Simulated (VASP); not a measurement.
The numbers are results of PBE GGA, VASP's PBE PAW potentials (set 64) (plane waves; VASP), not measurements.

A VASP calculation is set up with these files.

### INCAR
```
SYSTEM = SrO
PREC = Accurate; ENCUT = 600; LREAL = .FALSE.
LASPH = .TRUE.
EDIFF = 1E-7; NELM = 100; ALGO = Normal
LMAXMIX = 4
ISMEAR = 0; SIGMA = 0.05
GGA = PE
ISIF = 2
LWAVE = .FALSE.; LCHARG = .FALSE.
```

File POSCAR:
```
SrO
5.2047910
  0.0000000000   0.4999999615   0.4999999615
  0.4999999615   0.0000000000   0.4999999615
  0.4999999615   0.4999999615   0.0000000000
Sr O
1 1
Cart
 -0.0048032668  -0.0000000000  -0.0000000000
  0.4999999615   0.4999999615   0.4999999615
```

**KPOINTS**
```
Automatic mesh
0
Gamma
8 8 8
0 0 0
```

POTCAR, in this order: Sr_sv O (PBE.64 set). Program: vasp_std.

The resulting files:

### OSZICAR
```
       N       E                     dE             d eps       ncg     rms          rms(c)
DAV:   1     0.867711133158E+02    0.86771E+02   -0.95546E+03  1416   0.146E+03
DAV:   2    -0.100644859193E+02   -0.96836E+02   -0.88195E+02  1920   0.267E+02
DAV:   3    -0.141349060146E+02   -0.40704E+01   -0.40396E+01  1864   0.532E+01
DAV:   4    -0.142519387324E+02   -0.11703E+00   -0.11698E+00  1968   0.799E+00
DAV:   5    -0.142542891945E+02   -0.23505E-02   -0.23504E-02  1860   0.840E-01    0.157E+01
DAV:   6    -0.121827691423E+02    0.20715E+01   -0.10680E+01  1644   0.241E+01    0.189E+01
DAV:   7    -0.120628217796E+02    0.11995E+00   -0.63330E-01  1800   0.704E+00    0.107E+01
DAV:   8    -0.120545890892E+02    0.82327E-02   -0.13960E-01  1524   0.420E+00    0.774E-01
DAV:   9    -0.120553296028E+02   -0.74051E-03   -0.13086E-02  2000   0.960E-01    0.222E-01
DAV:  10    -0.120560193779E+02   -0.68978E-03   -0.10897E-03  1528   0.337E-01    0.630E-02
DAV:  11    -0.120561516700E+02   -0.13229E-03   -0.19775E-04  1684   0.124E-01    0.465E-02
DAV:  12    -0.120561690290E+02   -0.17359E-04   -0.25436E-05  1588   0.503E-02    0.292E-02
DAV:  13    -0.120561676167E+02    0.14123E-05   -0.33715E-06  1804   0.223E-02    0.271E-03
DAV:  14    -0.120561674594E+02    0.15727E-06   -0.43062E-07  1704   0.632E-03    0.142E-03
DAV:  15    -0.120561674504E+02    0.89581E-08   -0.35567E-08  1068   0.189E-03
   1 F= -.12056167E+02 E0= -.12056167E+02  d E =-.576695E-17
```

File OUTCAR:
```
------------------------ aborting loop because EDIFF is reached ----------------------------------------
  FORCE on cell =-STRESS in cart. coord.  units (eV):
  Direction    XX          YY          ZZ          XY          YZ          ZX
  --------------------------------------------------------------------------------------
  Total       -0.0015076     -0.0148433     -0.0148433      0.0000000      0.0000000      0.0000000
  in kB       -0.0685230     -0.6746685     -0.6746685      0.0000000      0.0000000      0.0000000
  external PRESSURE =      -0.4726200 kB  Pullay stress =       0.0000000 kB
  volume of cell :       35.25
      direct lattice vectors                 reciprocal lattice vectors
     0.000000000  2.602395300  2.602395300    -0.192130688  0.192130688  0.192130688
     2.602395300  0.000000000  2.602395300     0.192130688 -0.192130688  0.192130688
     2.602395300  2.602395300  0.000000000     0.192130688  0.192130688 -0.192130688
 POSITION                                       TOTAL-FORCE (eV/Angst)
 -----------------------------------------------------------------------------------
      5.17979      2.60240      2.60240         0.046121      0.000000      0.000000
      2.60240      2.60240      2.60240        -0.046121      0.000000      0.000000
 -----------------------------------------------------------------------------------
    total drift:                               -0.000017     -0.000000     -0.000000
  FREE ENERGIE OF THE ION-ELECTRON SYSTEM (eV)
  ---------------------------------------------------
  free  energy   TOTEN  =       -12.0561674504 eV

  energy  without entropy=      -12.0561674504  energy(sigma->0) =      -12.05616745
```
(Selected blocks of OUTCAR.)

The compound is SrO in the rock salt structure. This cell was strained or had an atom moved on purpose.
